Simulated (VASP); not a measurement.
OSZICAR of a VASP run on CaF2 (fluorite):

**OSZICAR**
```
       N       E                     dE             d eps       ncg     rms          rms(c)
DAV:   1     0.212149417784E+03    0.21215E+03   -0.13656E+04   648   0.151E+03
DAV:   2    -0.143643482903E+02   -0.22651E+03   -0.22340E+03   840   0.408E+02
DAV:   3    -0.243654449675E+02   -0.10001E+02   -0.99812E+01   784   0.990E+01
DAV:   4    -0.248070630168E+02   -0.44162E+00   -0.44136E+00  1040   0.148E+01
DAV:   5    -0.248086050061E+02   -0.15420E-02   -0.15419E-02   784   0.997E-01    0.106E+01
DAV:   6    -0.199658697233E+02    0.48427E+01   -0.16443E+02   640   0.151E+02    0.124E+01
DAV:   7    -0.210231245892E+02   -0.10573E+01   -0.39017E+00   968   0.196E+01    0.954E+00
DAV:   8    -0.201451447911E+02    0.87798E+00   -0.33514E+00   776   0.149E+01    0.410E+00
DAV:   9    -0.205802280455E+02   -0.43508E+00   -0.28288E+00   848   0.180E+01    0.102E+00
DAV:  10    -0.209421345029E+02   -0.36191E+00   -0.67995E-01   688   0.110E+01    0.657E-01
DAV:  11    -0.208774104636E+02    0.64724E-01   -0.24236E-01   984   0.576E+00    0.587E-01
DAV:  12    -0.208730905782E+02    0.43199E-02   -0.12388E-01   864   0.309E+00    0.525E-01
DAV:  13    -0.208786985537E+02   -0.56080E-02   -0.68463E-03   872   0.836E-01    0.310E-01
DAV:  14    -0.208845390285E+02   -0.58405E-02   -0.25073E-02   640   0.144E+00    0.136E-01
DAV:  15    -0.208848906232E+02   -0.35159E-03   -0.29395E-03   808   0.557E-01    0.503E-02
DAV:  16    -0.208859987703E+02   -0.11081E-02   -0.25896E-04   712   0.230E-01    0.434E-02
DAV:  17    -0.208859998813E+02   -0.11110E-05   -0.18114E-04   768   0.117E-01    0.123E-02
DAV:  18    -0.208860271910E+02   -0.27310E-04   -0.48753E-05  1016   0.528E-02    0.471E-03
DAV:  19    -0.208860274445E+02   -0.25350E-06   -0.44462E-06   816   0.210E-02    0.175E-03
DAV:  20    -0.208860272772E+02    0.16726E-06   -0.11545E-06   744   0.109E-02    0.142E-03
DAV:  21    -0.208860282853E+02   -0.10081E-05   -0.41380E-07   656   0.629E-03    0.590E-04
DAV:  22    -0.208860282886E+02   -0.32719E-08   -0.24172E-08   664   0.197E-03
   1 F= -.20886028E+02 E0= -.20886028E+02  d E =-.627558E-14
```

### Question
Which electronic solver shows in the log?

### Answer
It is blocked Davidson (ALGO = Normal, or the opening steps of other solvers). The INCAR had ALGO = Normal.

### Question
Can the final energy be trusted as converged?

### Answer
Self-consistency was reached. It stopped with EDIFF = 1E-7, NELM = 100 (revTPSS meta-GGA, plane waves, VASP's PBE PAW potentials (set 64)).

The compound is CaF2 in the fluorite structure. This cell is one point of a volume scan, at 1.06 of the reference volume.
